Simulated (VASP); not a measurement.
All values below come from PBE GGA, VASP's PBE PAW potentials (set 64) (plane waves; VASP 6.6.1).

A VASP calculation is set up with these files.

KPOINTS:
```
Automatic mesh
0
Gamma
4 4 4
0 0 0
```

### POSCAR
```
GaP
3.9044440
  0.0000000000   0.7071068249   0.7071068249
  0.7071068249   0.0000000000   0.7071068249
  0.7071068249   0.7071068249   0.0000000000
Ga P
1 1
direct
  0.0000000000   0.0000000000   0.0000000000
  0.2500000000   0.2500000000   0.2500000000
```

**INCAR**
```
SYSTEM = GaP
PREC = Normal
ENCUT = 500
EDIFF = 1E-8
NELM = 1
ALGO = Exact
LREAL = .FALSE.
LASPH = .TRUE.
ISMEAR = 0
SIGMA = 0.01
GGA = PE
LWAVE = .TRUE.
LCHARG = .FALSE.
NBANDS = 160
LOPTICS = .TRUE.
```

POTCAR, in this order: Ga_d_GW P_GW (PBE.64 set). Program: vasp_std. Read from the step before: WAVECAR.

Output of the run:

### OUTCAR
```
 ion  position               nearest neighbor table
   1  0.000  0.000  0.000-   2 2.39   2 2.39   2 2.39   2 2.39
   2  0.250  0.250  0.250-   1 2.39   1 2.39   1 2.39   1 2.39
  LATTYP: Found a face centered cubic cell.
 ALAT       =     5.5217180000
 Subroutine PRICEL returns:
 Original cell was already a primitive cell.
 Subroutine GETGRP returns: Found 24 space group operations
The static configuration has the point symmetry T_d .
The dynamic configuration has the point symmetry T_d .
 Subroutine INISYM returns: Found 24 space group operations
 Subroutine IBZKPT returns following result:
 Found      8 irreducible k-points:

 Following reciprocal coordinates:
            Coordinates               Weight
  0.000000  0.000000  0.000000      1.000000
  0.250000  0.000000  0.000000      8.000000
  0.500000  0.000000  0.000000      4.000000
  0.250000  0.250000  0.000000      6.000000
  0.500000  0.250000  0.000000     24.000000
 -0.250000  0.250000  0.000000     12.000000
  0.500000  0.500000  0.000000      3.000000
 -0.250000  0.500000  0.250000      6.000000
   k-points           NKPTS =      8   k-points in BZ     NKDIM =      8   number of bands    NBANDS=    160
...
```

OSZICAR:
```
       N       E                     dE             d eps       ncg     rms          rms(c)
DIA:   1    -0.897291040393E+01   -0.89729E+01    0.00000E+00     0   0.000E+00
   1 F= -.89729104E+01 E0= -.89729104E+01  d E =0.000000E+00
 imaginary and real dielectric function
```

### OUTCAR
```


 plasma frequency squared (from intraband transitions) (eV^2)
  --------------------------------------------------------------------------------------
       0.000       0.000       0.000
       0.000       0.000       0.000
       0.000       0.000       0.000

 plasma frequency squared (from interband transitions, int dw w eps(2)(w)) (eV^2)
  --------------------------------------------------------------------------------------
     480.299       0.000       0.000      -0.000       0.000       0.000
       0.000       0.000     480.299       0.000      -0.000       0.000
       0.000      -0.000      -0.000      -0.000     480.299       0.000
```
(Selected blocks of OUTCAR.)

OUTCAR:
```
 val. band max:        4.0264073444   @ k =   0.0000   0.0000   0.0000

 cond. band min:       5.5207619919   @ k =   0.0000   0.0000   0.0000



 k-point     1 :       0.0000    0.0000    0.0000
  band No.  band energies     occupation
      1     -10.5087      2.00000
      2     -10.5087      2.00000
      3     -10.5087      2.00000
      4     -10.4218      2.00000
      5     -10.4218      2.00000
      6      -8.1866      2.00000
      7       4.0264      2.00000
      8       4.0264      2.00000
      9       4.0264      2.00000
     10       5.5208      0.00000
     11       7.8912      0.00000
     12       7.8912      0.00000
     13       7.8912      0.00000
     14      12.6650      0.00000
     15      13.6799      0.00000
     16      13.6799      0.00000
     17      16.3262      0.00000
     18      16.3262      0.00000
     19      16.3262      0.00000
     20      19.6515      0.00000
     21      27.7488      0.00000
     22      27.7488      0.00000
     23      27.7488      0.00000
     24      30.5073      0.00000
     25      30.5073      0.00000
     26      30.5073      0.00000
     27      30.6274      0.00000
     28      30.6274      0.00000
     29      33.0194      0.00000
     30      33.0194      0.00000
     31      33.0194      0.00000
     32      41.1617      0.00000
     33      42.2078      0.00000
     34      42.2078      0.00000
     35      42.9887      0.00000
     36      42.9887      0.00000
     37      42.9887      0.00000
     38      45.6477      0.00000
     39      45.6477      0.00000
     40      45.6477      0.00000
     41      46.7605      0.00000
     42      47.7580      0.00000
     43      47.7580      0.00000
     44      47.7580      0.00000
     45      48.2650      0.00000
     46      48.2650      0.00000
     47      48.2650      0.00000
     48      48.7579      0.00000
     49      48.7579      0.00000
     50      48.7579      0.00000
     51      49.8287      0.00000
     52      49.8287      0.00000
...
```

This step does one exact diagonalization, starting from the orbitals in WAVECAR, to get many empty bands. It doesn't iterate to self-consistency, so its total energy is only as good as the convergence of the step before.

The compound is GaP in the zinc blende structure. This cell is one point of a volume scan, at 1.04 of the reference volume. The k-mesh is coarse (spacing up to 0.49 per Å, 2π included), so the numbers may not be converged in it.
